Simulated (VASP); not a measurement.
Crystal: ZrTiO3.

```
Zr Ti O
1.0
     5.06876    0.00000    0.00000
    -2.53438    4.38968    0.00000
     0.00000    0.00000    5.02947
Zr Ti O
2 2 6
Direct
  0.00000 0.00000 0.00000
  0.00000 0.00000 0.50000
  0.33333 0.66667 0.50000
  0.66667 0.33333 0.50000
  0.50000 0.00000 0.24220
  0.50000 0.50000 0.24220
  0.00000 0.50000 0.24220
  0.00000 0.50000 0.75780
  0.50000 0.50000 0.75780
  0.50000 0.00000 0.75780
```

The cell was built by a generator and needn't be a form met in nature.

* Program: VASP 6.6.1
* Task: relaxation of cell and atoms
* Functional: PBE
* Potentials or basis: VASP PAW PBE potentials, release 64 (Zr_sv, Ti_sv, O)
* Cutoff: 520 eV
* k mesh: 3 × 3 × 3
* Occupations: gaussian, width 0.15 eV
* Spin: no spin polarisation

At the start: pressure 12.3 GPa; volume 11.19 Å³/atom.

**Question.** Where does the relaxation end?

**Answer.** Over 7 steps the energy falls by 144.8 meV/atom and the volume is 12.93 Å³/atom (+15.6 %); space group P6/mmm (No. 191, to 0.05 Å).

Step by step:
```
step  energy change (eV)  largest force (eV/Å)  pressure (GPa)  volume (Å³)
   1              0.0000                1.5820           12.34       111.91
   2             -1.0860                1.4751           -4.61       126.40
   3             -1.1008                1.4860           -5.26       127.63
   4             -1.3083                0.9655            6.18       126.62
   5             -1.4207                0.0370            1.83       126.99
   6             -1.4208                0.0030            1.85       126.97
   7             -1.4479                0.0525            0.04       129.35
```

Final structure:
```
Zr Ti O
1.0
     5.22902    0.00000    0.00000
    -2.61451    4.52846    0.00000
     0.00000    0.00000    5.46254
Zr Ti O
2 2 6
Cartesian
  0.0000 0.0000 0.0000
  0.0000 0.0000 2.7313
  0.0000 3.0190 2.7313
  2.6145 1.5095 2.7313
  2.6145 0.0000 1.5010
  1.3073 2.2642 1.5010
  -1.3073 2.2642 1.5010
  -1.3073 2.2642 3.9616
  1.3073 2.2642 3.9616
  2.6145 0.0000 3.9616
```

Caveat: the k mesh is coarse (spacing up to 0.48 Å⁻¹), so the values aren't converged; the volume moved by over 15 % at a fixed basis, so the end points are rough.

Run time: the PBE cell relaxation behind this (10 atoms in its input) needed 1.9 min of wall time on one MPI rank of Intel Xeon 6975P-C (Granite Rapids). Launch command: `mpirun -np 1 vasp_std > vasp.out`. The host was shared with other jobs, which can slow a run.
